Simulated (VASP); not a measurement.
# LaS (Pm-3m) in VASP: further runs

The runs below take LaS through single point, with PBEsol.

All numbers are computed with VASP 6.6.1; they aren't measurements. Logs are shortened: lines on timing, memory, paths and dates and some standing lists are left out, and cuts for length are marked.

### 1 The crystal as given

It takes space group Pm-3m (No. 221, cubic). Conventional cell: a = 3.422 Å, b = 3.422 Å, c = 3.422 Å, α = 90.00°, β = 90.00°, γ = 90.00°. La (site symmetry m-3m) is surrounded by 8 S at 2.96 Å. S (site symmetry m-3m) is surrounded by 8 La at 2.96 Å.

The cell was built by a generator and needn't be a form met in nature.

### 2 Single point, PBEsol

Input file INCAR:

```
PREC     = Accurate       # precision mode
ENCUT    = 520            # plane-wave cutoff, eV
EDIFF    = 1E-6           # SCF threshold, eV
ISMEAR   = 0              # smearing method
SIGMA    = 0.05           # smearing width, eV
LREAL    = False          # projectors in reciprocal space
LASPH    = True           # aspherical terms in the spheres
NELM     = 80             # most SCF steps
ALGO     = Normal         # electronic algorithm
ISIF     = 2              # what is computed and relaxed
LWAVE    = False          # write WAVECAR
LCHARG   = True           # write CHGCAR
GGA      = PS             # functional
LELF     = True           # ELF
LVHAR    = True         
NBANDS   = 16             # bands
```

Input file KPOINTS:

```
Automatic mesh
0
Gamma
  14 14 14
```

Input file POSCAR:

```
LaS
1.0
    3.4221237805      0.0000000000      0.0000000000
    0.0000000000      3.4221237805      0.0000000000
    0.0000000000      0.0000000000      3.4221237805
La S
1 1
Direct
    0.0000000000      0.0000000000      0.0000000000
    0.5000000000      0.5000000000      0.5000000000
```

Potentials or basis: VASP PAW PBE potentials, release 64 (La, S).

Launch:

```sh
cat potpaw_PBE.64/La/POTCAR potpaw_PBE.64/S/POTCAR > POTCAR
mpirun -np 1 vasp_std > vasp.out
```

OUTCAR:

```text
PREC = Accurate
   ENCUT = 520
   EDIFF = 1E-6
   ISMEAR = 0
   LREAL = False
   LASPH = True
   NELM = 80
   ISIF = 2
   GGA = PS

 ion  position               nearest neighbor table
   1  0.000  0.000  0.000-   2 2.96   2 2.96   2 2.96   2 2.96   2 2.96   2 2.96   2 2.96   2 2.96

   2  0.500  0.500  0.500-   1 2.96   1 2.96   1 2.96   1 2.96   1 2.96   1 2.96   1 2.96   1 2.96

  LATTYP: Found a simple cubic cell.
 ALAT       =     3.4221237805

  Lattice vectors:

 A1 = (   3.4221237805,   0.0000000000,   0.0000000000)
 A2 = (   0.0000000000,   3.4221237805,   0.0000000000)
 A3 = (   0.0000000000,   0.0000000000,   3.4221237805)

Analysis of symmetry for initial positions (statically):
=====================================================================
 Subroutine PRICEL returns:
 Original cell was already a primitive cell.

 Routine SETGRP: Setting up the symmetry group for a
 simple cubic supercell.

 Subroutine GETGRP returns: Found 48 space group operations
 (whereof 48 operations were pure point group operations)
 out of a pool of 48 trial point group operations.

The static configuration has the point symmetry O_h .

Analysis of symmetry for dynamics (positions and initial velocities):
=====================================================================
 Subroutine PRICEL returns:
 Original cell was already a primitive cell.

 Routine SETGRP: Setting up the symmetry group for a
 simple cubic supercell.

 Subroutine GETGRP returns: Found 48 space group operations
 (whereof 48 operations were pure point group operations)
 out of a pool of 48 trial point group operations.

The dynamic configuration has the point symmetry O_h .

 Subroutine INISYM returns: Found 48 space group operations
 (whereof 48 operations are pure point group operations),
 and found     1 'primitive' translations

----------------------------------------------------------------------------------------

                                     Primitive cell

  volume of cell :      40.0763

  direct lattice vectors                    reciprocal lattice vectors
     3.422123781  0.000000000  0.000000000     0.292216198  0.000000000  0.000000000
     0.000000000  3.422123781  0.000000000     0.000000000  0.292216198  0.000000000
     0.000000000  0.000000000  3.422123781     0.000000000  0.000000000  0.292216198

  length of vectors
     3.422123781  3.422123781  3.422123781     0.292216198  0.292216198  0.292216198

  position of ions in fractional coordinates (direct lattice)
     0.000000000  0.000000000  0.000000000
     0.500000000  0.500000000  0.500000000

  ion indices of the primitive-cell ions
   primitive index   ion index
                 1           1
                 2           2

----------------------------------------------------------------------------------------

 KPOINTS: Automatic mesh

Automatic generation of k-mesh.
 Grid dimensions read from file:
 generate k-points for:   14   14   14

 Generating k-lattice:

  Cartesian coordinates                     Fractional coordinates (reciprocal lattice)
     0.020872586  0.000000000  0.000000000     0.071428571  0.000000000  0.000000000
     0.000000000  0.020872586  0.000000000     0.000000000  0.071428571  0.000000000
     0.000000000  0.000000000  0.020872586     0.000000000  0.000000000  0.071428571

  Length of vectors
     0.020872586  0.020872586  0.020872586

  Shift w.r.t. Gamma in fractional coordinates (k-lattice)
     0.000000000  0.000000000  0.000000000

 Subroutine IBZKPT returns following result:
 ===========================================

 Found    120 irreducible k-points:

 Following reciprocal coordinates:
            Coordinates               Weight
  0.000000  0.000000  0.000000      1.000000
  0.071429  0.000000  0.000000      6.000000
  0.142857  0.000000  0.000000      6.000000
  0.214286  0.000000  0.000000      6.000000
  0.285714  0.000000  0.000000      6.000000
  0.357143  0.000000  0.000000      6.000000
[... 16 lines left out ...]
  0.285714  0.214286  0.000000     24.000000
  0.357143  0.214286  0.000000     24.000000
 [... further k-points ...]
   k-points           NKPTS =    120   k-points in BZ     NKDIM =    120   number of bands    NBANDS=     16
   number of dos      NEDOS =    301   number of ions     NIONS =      2
   total plane-waves  NPLWV =  21952
   dimension x,y,z NGX =    28 NGY =   28 NGZ =   28
   dimension x,y,z NGXF=    56 NGYF=   56 NGZF=   56
   ions per type =               1   1
   NGX,Y,Z   is equivalent  to a cutoff of  13.60, 13.60, 13.60 a.u.
   NGXF,Y,Z  is equivalent  to a cutoff of  27.20, 27.20, 27.20 a.u.
 SYSTEM =  unknown system
   PREC   = accura    normal or accurate (medium, high low for compatibility)
   ISTART =      0    job   : 0-new  1-cont  2-samecut
   ICHARG =      2    charge: 1-file 2-atom 10-const
   ISPIN  =      1    spin polarized calculation?
   LNONCOLLINEAR =      F non collinear calculations
   LSORBIT =      F    spin-orbit coupling
   LASPH  =      T    aspherical Exc in radial PAW
   ENCUT  =  520.0 eV  38.22 Ry    6.18 a.u.   6.36  6.36  6.36*2*pi/ulx,y,z
   NELM   =     80;   NELMIN=  2; NELMDL= -5     # of ELM steps
   EDIFF  = 0.1E-05   stopping-criterion for ELM
   LREAL  =      F    real-space projection
   EDIFFG = 0.1E-04   stopping-criterion for IOM
   NSW    =      0    number of steps for IOM
   IBRION =     -1    ionic relax: 0-MD 1-quasi-New 2-CG
   NFREE  =      0    steps in history (QN), initial steepest desc. (CG)
   ISIF   =      2    stress and relaxation
   ISYM   =      2    0-nonsym 1-usesym 2-fastsym
   POTIM  = 0.5000    time-step for ionic-motion
   TEBEG  =    0.0;   TEEND  =   0.0 temperature during run
   PSTRESS=    0.0 pullay stress
   NELECT =      17.0000    total number of electrons
   NUPDOWN=      -1.0000    fix difference up-down
   EMIN   =  10.00;   EMAX   =-10.00  energy-range for DOS
   EFERMI =   0.00;   METHOD = LEGACY
   ISMEAR =     0;   SIGMA  =   0.05  broadening in eV -4-tet -1-fermi 0-gaus
   EFERMI_NEDOS =   21; number of points for ismear=-14 and -15
   IALGO  =     38    algorithm
   IMIX   =      4    mixing-type and parameters
     AMIX     =   0.40;   BMIX     =  1.00
     AMIX_MAG =   1.60;   BMIX_MAG =  1.00
  volume/ion in A,a.u.               =      20.04       135.22
  Fermi-wavevector in a.u.,A,eV,Ry     =   1.230067  2.324490 20.586496  1.513065
  Thomas-Fermi vector in A             =   2.364930
   LORBIT       =      0    0 simple, 1 ext, 2 COOP (PROOUT), +10 PAW based schemes
   GGA     = PS    functional components
   LHFCALC =     F    Hartree Fock is set to
   AEXX    =    0.0000 exact exchange contribution
   IVDW    =     0    specifies the selected vdW correction
   LEPSILON=     F    determine dielectric tensor
   LRPA    =     F    only Hartree local field effects (RPA)
 non-spin polarized calculation
 Gauss-broadening in eV      SIGMA  =   0.05
  energy-cutoff  :      520.00
  volume of cell :       40.08
 maximum number of plane-waves:      1108
 NGX is ok and might be reduce to    28
   NGX = 13   NGY = 13   NGZ = 13

 number of electron      17.0000003 magnetization

 Free energy of the ion-electron system (eV)
  ---------------------------------------------------
  ext. energy  EPLUGINS =         0.00000000
  ---------------------------------------------------
  free energy    TOTEN  =       -13.54779752 eV

  energy without entropy =      -13.54584084  energy(sigma->0) =      -13.54681918

 E-fermi :  11.4439     XC(G=0): -11.3825

 val. band max:       11.4336841983   @ k =   0.2143   0.0714   0.0714
 cond. band min:      11.4458127695   @ k =   0.2143   0.2143   0.1429
 fundamental gap:      0.0121285712
 Fermi energy:        11.4439447611

 k-point     1 :       0.0000    0.0000    0.0000
  band No.  band energies     occupation
      1     -21.5621      2.00000
      2      -4.6377      2.00000
      3      -4.6377      2.00000
      4      -4.6377      2.00000
      5      -2.9450      2.00000
      6       9.0032      2.00000
[... 8 lines left out ...]
     15      14.3072      0.00000
     16      14.3072      0.00000

 k-point     2 :       0.0714    0.0000    0.0000
  band No.  band energies     occupation
      1     -21.5519      2.00000
      2      -4.8596      2.00000
      3      -4.6257      2.00000
      4      -4.6257      2.00000
      5      -2.7531      2.00000
      6       8.5333      2.00000
[... 8 lines left out ...]
     15      14.2646      0.00000
     16      14.2647      0.00000

 k-point     3 :       0.1429    0.0000    0.0000
  band No.  band energies     occupation
      1     -21.5231      2.00000
      2      -5.3382      2.00000
      3      -4.5920      2.00000
      4      -4.5920      2.00000
      5      -2.3504      2.00000
      6       7.8177      2.00000
[... 8 lines left out ...]
     15      14.1788      0.00000
     16      14.1788      0.00000

 k-point     4 :       0.2143    0.0000    0.0000
  band No.  band energies     occupation
      1     -21.4809      2.00000
      2      -5.8680      2.00000
      3      -4.5426      2.00000
      4      -4.5426      2.00000
      5      -1.9082      2.00000
      6       7.0220      2.00000
[... 8 lines left out ...]
     15      14.1091      0.00000
     16      14.1091      0.00000
[... 324 lines left out ...]
 k-point    22 :       0.2143    0.2143    0.0000
  band No.  band energies     occupation
      1     -21.4024      2.00000
      2      -5.8881      2.00000
      3      -5.2862      2.00000
      4      -4.4554      2.00000
      5      -1.5079      2.00000
      6       6.5918      2.00000
[... 8 lines left out ...]
     15      13.8666      0.00000
     16      14.1676      0.00000

 k-point    23 :       0.2857    0.2143    0.0000
  band No.  band energies     occupation
      1     -21.3565      2.00000
      2      -6.1596      2.00000
      3      -5.3270      2.00000
      4      -4.4043      2.00000
      5      -1.3957      2.00000
      6       6.2833      2.00000
[... 8 lines left out ...]
     15      13.8191      0.00000
     16      14.1505      0.00000

 k-point    24 :       0.3571    0.2143    0.0000
  band No.  band energies     occupation
      1     -21.3143      2.00000
      2      -6.4698      2.00000
      3      -5.2507      2.00000
      4      -4.3574      2.00000
      5      -1.3405      2.00000
      6       6.0520      2.00000
[... 8 lines left out ...]
     15      13.8503      0.00000
     16      14.1151      0.00000

 [... further k-points ...]
[... 5 lines left out ...]
  --------------------------------------------------------------------------------------
  -------------------------------------------------------------------------------------
  Total        2.2173393      2.2173393      2.2173393     -0.0000000      0.0000000     -0.0000000
  in kB       88.6452756     88.6452756     88.6452756     -0.0000000      0.0000000     -0.0000000
  external PRESSURE =      88.6452756 kB  Pullay stress =       0.0000000 kB

 VOLUME and BASIS-vectors are now :
 -----------------------------------------------------------------------------
  energy-cutoff  :      520.00
  volume of cell :       40.08
      direct lattice vectors                 reciprocal lattice vectors
     3.422123781  0.000000000  0.000000000     0.292216198  0.000000000  0.000000000
     0.000000000  3.422123781  0.000000000     0.000000000  0.292216198  0.000000000
     0.000000000  0.000000000  3.422123781     0.000000000  0.000000000  0.292216198

 POSITION                                       TOTAL-FORCE (eV/Angst)
 -----------------------------------------------------------------------------------
      0.00000      0.00000      0.00000         0.000000      0.000000      0.000000
      1.71106      1.71106      1.71106         0.000000      0.000000      0.000000
 -----------------------------------------------------------------------------------
    total drift:                               -0.000000      0.000000      0.000000

  FREE ENERGIE OF THE ION-ELECTRON SYSTEM (eV)
  ---------------------------------------------------
  free  energy   TOTEN  =       -13.5477975175 eV

  energy  without entropy=      -13.5458408418  energy(sigma->0) =      -13.54681918
```

Run time: 74 s. Hardware: 1 thread of AMD EPYC 7R13 (Zen 3), shared host; peak memory 0.21 GiB.

What came out:

- Free energy: -13.5478 eV
- Pressure: 8.9 GPa
- Band gap on the k mesh: none (metal or under the smearing width)

Levels at points of the mesh, in eV from the Fermi level:
```tsv
k point	band 6	band 7	band 8	band 9	band 10	band 11
(0.00, 0.00, 0.00)	-2.44	-2.44	-2.44	-2.16	-2.16	1.99
(0.50, 0.00, 0.00)	-6.44	-3.59	-3.59	-0.73	0.83	1.84
(0.50, 0.50, 0.00)	-4.10	-4.10	-2.59	-0.74	1.36	1.59
(0.50, 0.50, 0.50)	-6.71	-6.71	-6.71	2.12	2.12	2.12
```

Caveat: the PAW data sets were made with another functional, which shifts forces and pressure a little. Spin-orbit coupling is left out, which matters for the levels of La.

### 3 Single point, PBEsol

This run uses another cell than the first one, of 20.91 Å³/atom, 1.043 times its volume.

Input file INCAR:

```
  PREC = Accurate
  ENCUT = 520
  EDIFF = 1E-7
  ISMEAR = 0
  SIGMA = 0.05
  LREAL = False
  LASPH = True
  NELM = 100
  ALGO = Normal
  ISIF = 2
  LWAVE = False
  LCHARG = False
  GGA = PS
  NBANDS = 16
```

KPOINTS is that of step 2.

Input file POSCAR:

```
LaS
1.0
    3.4710178690      0.0000000000      0.0000000000
    0.0000000000      3.4710178690      0.0000000000
    0.0000000000      0.0000000000      3.4710178690
La S
1 1
Direct
    0.0000000000      0.0000000000      0.0000000000
    0.5000000000      0.5000000000      0.5000000000
```

Potentials or basis: VASP PAW PBE potentials, release 64 (La, S).

Launch:

```sh
cat potpaw_PBE.64/La/POTCAR potpaw_PBE.64/S/POTCAR > POTCAR
mpirun -np 1 vasp_std > vasp.out
```

Wall time 75 s (1 thread of AMD EPYC 7R13 (Zen 3), shared host); peak memory 0.21 GiB.

It converged, with:

```
Free energy            : -13.6173 eV
Pressure               : 4.0 GPa
Band gap on the k mesh : none (metal or under the smearing width)
```

Levels at points of the mesh, in eV from the Fermi level:
| k point | band 5 | band 6 | band 7 | band 8 | band 9 | band 10 | band 11 | band 12 |
| --- | --- | --- | --- | --- | --- | --- | --- | --- |
| (0.00, 0.00, 0.00) | -14.25 | -2.46 | -2.46 | -2.46 | -2.01 | -2.01 | 1.87 | 1.87 |
| (0.50, 0.00, 0.00) | -12.32 | -6.30 | -3.50 | -3.50 | -0.67 | 0.86 | 1.72 | 1.87 |
| (0.50, 0.50, 0.00) | -13.64 | -4.09 | -4.09 | -2.54 | -0.73 | 1.25 | 1.60 | 1.60 |
| (0.50, 0.50, 0.50) | -12.85 | -6.46 | -6.46 | -6.46 | 1.98 | 1.98 | 1.98 | 2.32 |

Caveat: the PAW data sets were made with another functional, which shifts forces and pressure a little. Spin-orbit coupling is left out, which matters for the levels of La.
